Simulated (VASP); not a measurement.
Method: PBE GGA, VASP's PBE PAW potentials (set 64) (plane waves; VASP).

Input for VASP

### INCAR
```
SYSTEM = LaS
PREC = Accurate
ENCUT = 400
EDIFF = 1E-7
NELM = 100
ALGO = Normal
LREAL = .FALSE.
LASPH = .TRUE.
ISMEAR = 0
SIGMA = 0.05
GGA = PE
LMAXMIX = 6
LWAVE = .FALSE.
LCHARG = .FALSE.
LORBIT = 11
ICHARG = 11
```

POSCAR:
```
LaS
1
    4.0378541410    -0.0000000000    -0.0000000000
   -2.0189270705     3.4968843298     0.0000000000
   -0.0000000000    -0.0000000000     7.3972367863
La S
2 2
Direct
  0.0000000000   0.0000000000   0.0000000000
  0.0000000000   0.0000000000   0.5000000000
  0.3333330000   0.6666670000   0.2500000000
  0.6666670000   0.3333330000   0.7500000000
```

**KPOINTS**
```
k-points along high-symmetry lines
10
Line-mode
Reciprocal
  0.000000   0.000000   0.000000 ! GAMMA
  0.500000   0.000000   0.000000 ! M

  0.500000   0.000000   0.000000 ! M
  0.333333   0.333333   0.000000 ! K

  0.333333   0.333333   0.000000 ! K
  0.000000   0.000000   0.000000 ! GAMMA

  0.000000   0.000000   0.000000 ! GAMMA
  0.000000   0.000000   0.500000 ! A

  0.000000   0.000000   0.500000 ! A
  0.500000   0.000000   0.500000 ! L

  0.500000   0.000000   0.500000 ! L
  0.333333   0.333333   0.500000 ! H

  0.333333   0.333333   0.500000 ! H
  0.000000   0.000000   0.500000 ! A

  0.500000   0.000000   0.500000 ! L
  0.500000   0.000000   0.000000 ! M

  0.333333   0.333333   0.500000 ! H
  0.333333   0.333333   0.000000 ! K
```

POTCAR, in this order: La S (PBE.64 set). Program: vasp_std. Read from the step before: CHGCAR.

Output of the run:

OSZICAR:
```
       N       E                     dE             d eps       ncg     rms          rms(c)
DAV:   1     0.346833720256E+03    0.34683E+03   -0.10607E+04  3780   0.178E+03
DAV:   2     0.347981464356E+02   -0.31204E+03   -0.30756E+03  6060   0.353E+02
DAV:   3    -0.193985781054E+02   -0.54197E+02   -0.53489E+02  6329   0.184E+02
DAV:   4    -0.248631550356E+02   -0.54646E+01   -0.50166E+01  6744   0.447E+01
DAV:   5    -0.255584770979E+02   -0.69532E+00   -0.67697E+00  6456   0.172E+01
DAV:   6    -0.256476400896E+02   -0.89163E-01   -0.86021E-01  6848   0.542E+00
DAV:   7    -0.256558695824E+02   -0.82295E-02   -0.81630E-02  6656   0.161E+00
DAV:   8    -0.256570742317E+02   -0.12046E-02   -0.12010E-02  6848   0.518E-01
DAV:   9    -0.256572833099E+02   -0.20908E-03   -0.20884E-03  6768   0.150E-01
DAV:  10    -0.256573281851E+02   -0.44875E-04   -0.44861E-04  6944   0.553E-02
DAV:  11    -0.256573388061E+02   -0.10621E-04   -0.10619E-04  5600   0.190E-02
DAV:  12    -0.256573415920E+02   -0.27859E-05   -0.27866E-05  4072   0.815E-03
DAV:  13    -0.256573423570E+02   -0.76498E-06   -0.76448E-06  3264   0.434E-03
DAV:  14    -0.256573425750E+02   -0.21805E-06   -0.21901E-06  3240   0.268E-03
DAV:  15    -0.256573426389E+02   -0.63832E-07   -0.63248E-07  3240   0.189E-03
   1 F= -.25657343E+02 E0= -.25655439E+02  d E =-.380699E-02
```

**OUTCAR**
```
 val. band max:        8.6088877278   @ k =   0.0741   0.0741   0.5000

 cond. band min:       8.6370263987   @ k =   0.5000   0.0000   0.3333



 k-point     1 :       0.0000    0.0000    0.0000
  band No.  band energies     occupation
      1     -24.7379      2.00000
      2     -24.6509      2.00000
      3      -9.4242      2.00000
      4      -8.2707      2.00000
      5      -8.2707      2.00000
      6      -8.1542      2.00000
      7      -8.1542      2.00000
      8      -8.0585      2.00000
      9      -5.2712      2.00000
     10      -3.9558      2.00000
     11       2.9696      2.00000
     12       4.3314      2.00000
     13       4.3314      2.00000
     14       5.1549      2.00000
     15       5.4766      2.00000
     16       5.4766      2.00000
     17       7.0686      2.00000
     18       9.1696      0.00000
     19       9.1844      0.00000
     20       9.3295      0.00000
     21       9.4085      0.00000

 k-point     2 :       0.0556    0.0000    0.0000
  band No.  band energies     occupation
      1     -24.7359      2.00000
      2     -24.6492      2.00000
      3      -9.4111      2.00000
      4      -8.3106      2.00000
      5      -8.2759      2.00000
      6      -8.1756      2.00000
      7      -8.1586      2.00000
      8      -8.0551      2.00000
      9      -5.2285      2.00000
     10      -3.9859      2.00000
     11       3.0217      2.00000
     12       4.3364      2.00000
     13       4.3417      2.00000
     14       5.0927      2.00000
     15       5.3611      2.00000
     16       5.4544      2.00000
     17       7.1118      2.00000
     18       9.0835      0.00000
     19       9.2105      0.00000
     20       9.2150      0.00000
     21       9.3735      0.00000

 k-point     3 :       0.1111    0.0000    0.0000
  band No.  band energies     occupation
      1     -24.7302      2.00000
      2     -24.6442      2.00000
      3      -9.3729      2.00000
      4      -8.4195      2.00000
...
```

The density is held fixed in this step, so its total energy and stress have no physical meaning. LaS is a metal in this run: the band edges printed in OUTCAR don't mark a real gap.

The structure was generated: LaS was put into the NiAs type type (P6_3/mmc), which need not be its known phase. It was relaxed first, which changed the volume by -29 %.
